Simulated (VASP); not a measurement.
These are PBE GGA, VASP's PBE PAW potentials (set 64) (plane waves; VASP) values and carry that method's errors.

VASP input:

File KPOINTS:
```
Automatic mesh
0
Gamma
7 7 1
0 0 0
```

**INCAR**
```
SYSTEM  =  CdI2
PREC  =  Accurate; ENCUT  =  300; LREAL  =  Auto
LASPH  =  T
EDIFF  =  1E-6; NELM  =  100; ALGO  =  Normal
LMAXMIX  =  4
ISMEAR  =  0; SIGMA  =  0.01
GGA  =  PE
ISIF  =  2
LWAVE  =  F; LCHARG  =  F
```

**POSCAR**
```
CdI2
1.0
  4.2464560000   0.0000000000   0.0000000000
 -2.1232280000   3.6775390000   0.0000000000
  0.0000000000   0.0000000000  36.0090620000
Cd I
5 10
Cart
  2.1232301232   1.2258451075  28.8126509593
 -0.0000021232   2.4516938925   7.1964110407
  0.0000000000   0.0000000000  14.4057853437
  0.0000000000   0.0000000000  21.6032766563
  0.0000000000   0.0000000000   0.0000000000
  2.1232301232   1.2258451075  34.3051131862
 -0.0000021232   2.4516938925   1.7039488138
  2.1232301232   1.2258451075   5.4935424987
 -0.0000021232   2.4516938925  30.5155195013
 -0.0000021232   2.4516938925  16.1072135232
  2.1232301232   1.2258451075  19.9018484768
  2.1232301232   1.2258451075  12.6996759862
 -0.0000021232   2.4516938925  23.3093860138
  0.0000000000   0.0000000000  27.1076218736
  0.0000000000   0.0000000000   8.9014401264
```

POTCAR, in this order: Cd I (PBE.64 set). Program: vasp_std.

Output

### OSZICAR
```
       N       E                     dE             d eps       ncg     rms          rms(c)
DAV:   1     0.693675239718E+03    0.69368E+03   -0.41480E+04  1256   0.917E+02
DAV:   2     0.207009094801E+02   -0.67297E+03   -0.65399E+03  1518   0.247E+02
DAV:   3    -0.281117793166E+02   -0.48813E+02   -0.48556E+02  1386   0.667E+01
DAV:   4    -0.292142034424E+02   -0.11024E+01   -0.11010E+01  1538   0.100E+01
DAV:   5    -0.292288628001E+02   -0.14659E-01   -0.14655E-01  1396   0.130E+00    0.153E+01
DAV:   6    -0.276796031909E+02    0.15493E+01   -0.30404E+00  1384   0.911E+00    0.130E+01
DAV:   7    -0.276499267644E+02    0.29676E-01   -0.24418E+00  1304   0.501E+00    0.174E+00
DAV:   8    -0.275439342930E+02    0.10599E+00   -0.53080E-01  1308   0.359E+00    0.207E+00
DAV:   9    -0.275440780638E+02   -0.14377E-03   -0.32606E-02  1432   0.554E-01    0.111E+00
DAV:  10    -0.275433589264E+02    0.71914E-03   -0.40384E-03  1374   0.227E-01    0.381E-01
DAV:  11    -0.275429161706E+02    0.44276E-03   -0.11048E-03  1408   0.138E-01    0.145E-01
DAV:  12    -0.275429356048E+02   -0.19434E-04   -0.36593E-04  1416   0.628E-02    0.426E-02
DAV:  13    -0.275429392637E+02   -0.36589E-05   -0.12712E-05  1408   0.138E-02    0.340E-02
DAV:  14    -0.275429396896E+02   -0.42595E-06   -0.28843E-06   944   0.982E-03
   1 F= -.27542940E+02 E0= -.27542940E+02  d E =-.165143E-17
```

### OUTCAR
```
------------------------ aborting loop because EDIFF is reached ----------------------------------------
  FORCE on cell =-STRESS in cart. coord.  units (eV):
  Direction    XX          YY          ZZ          XY          YZ          ZX
  --------------------------------------------------------------------------------------
  Total        6.3771629      6.3771637      5.5699570     -0.0000000     -0.0000000      0.0000000
  in kB       18.1694746     18.1694769     15.8696264     -0.0000000     -0.0000000      0.0000000
  external PRESSURE =      17.4028593 kB  Pullay stress =       0.0000000 kB
  volume of cell :      562.34
      direct lattice vectors                 reciprocal lattice vectors
     4.246456000  0.000000000  0.000000000     0.235490489  0.135960489  0.000000000
    -2.123228000  3.677539000  0.000000000     0.000000000  0.271920978  0.000000000
     0.000000000  0.000000000 36.009062000     0.000000000  0.000000000  0.027770787
  FREE ENERGIE OF THE ION-ELECTRON SYSTEM (eV)
  ---------------------------------------------------
  free  energy   TOTEN  =       -27.5429396896 eV

  energy  without entropy=      -27.5429396896  energy(sigma->0) =      -27.54293969
```
(Selected blocks of OUTCAR.)

**OUTCAR**
```
 val. band max:        1.5901617346   @ k =   0.1429   0.0000   0.0000

 cond. band min:       4.0258074049   @ k =   0.4286  -0.0000   0.0000


 Fermi energy:         1.6481852606

 k-point     1 :       0.0000    0.0000    0.0000
  band No.  band energies     occupation
      1     -10.4651      2.00000
      2     -10.4395      2.00000
      3     -10.4369      2.00000
      4     -10.3881      2.00000
      5     -10.3845      2.00000
      6      -9.9425      2.00000
      7      -9.9401      2.00000
      8      -9.8751      2.00000
      9      -9.8728      2.00000
     10      -9.8373      2.00000
     11      -5.9646      2.00000
     12      -5.9646      2.00000
     13      -5.9645      2.00000
     14      -5.9645      2.00000
     15      -5.9596      2.00000
     16      -5.9596      2.00000
     17      -5.9596      2.00000
     18      -5.9595      2.00000
     19      -5.9594      2.00000
     20      -5.9594      2.00000
     21      -5.8408      2.00000
     22      -5.8377      2.00000
     23      -5.8358      2.00000
     24      -5.8330      2.00000
     25      -5.8310      2.00000
     26      -5.7606      2.00000
     27      -5.7606      2.00000
     28      -5.7606      2.00000
     29      -5.7606      2.00000
     30      -5.7557      2.00000
     31      -5.7557      2.00000
     32      -5.7557      2.00000
     33      -5.7557      2.00000
     34      -5.7555      2.00000
     35      -5.7555      2.00000
     36      -1.9937      2.00000
     37      -1.8540      2.00000
     38      -1.8496      2.00000
     39      -1.5555      2.00000
     40      -1.5530      2.00000
     41       0.3195      2.00000
     42       0.3195      2.00000
     43       0.9028      2.00000
     44       0.9031      2.00000
     45       1.2219      2.00000
     46       1.2219      2.00000
     47       1.2241      2.00000
     48       1.2241      2.00000
     49       1.2574      2.00000
     50       1.2574      2.00000
     51       1.2584      2.00000
...
```

At this cut-off the stress carries a Pulay error, which pulls relaxed volumes low. Unless said otherwise, spin-orbit coupling is left out, though it shifts the bands of the heavy elements here.

The structure comes from a computed database's CdI2 entry; how it stands against other phases isn't given here. The cell was not relaxed at this level.
